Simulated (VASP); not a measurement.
```yaml
crystal:
  lattice:
    - [0.00000, 2.79666, 2.79666]
    - [2.79666, 0.00000, 2.79666]
    - [2.79666, 2.79666, 0.00000]
  atoms:
    - { symbol: Al, position: [0.00000, 0.00000, 0.00000] }
    - { symbol: P, position: [0.25000, 0.25000, 0.25000] }
```

All values below come from RPBE GGA, VASP's PBE PAW potentials (set 64) (plane waves; VASP 6.6.1). Run with 520 eV cut-off, 8×8×8 Γ-centred mesh, Gaussian smearing of 0.050 eV, potentials Al P.

Question: The job: AlP (zinc blende), 2 atoms, RPBE, static run, 520 eV, 8×8×8 Γ-centred mesh. Roughly how much core time does it take on a busy server core?

Answer: About 7 core-seconds (one run on a shared machine, a rough figure). It had 29 irreducible k-points, 8 bands, up to 1243 plane waves and 14 electronic steps.

The compound is AlP in the zinc blende structure. This cell is one point of a volume scan, at 1.03 of the reference volume.
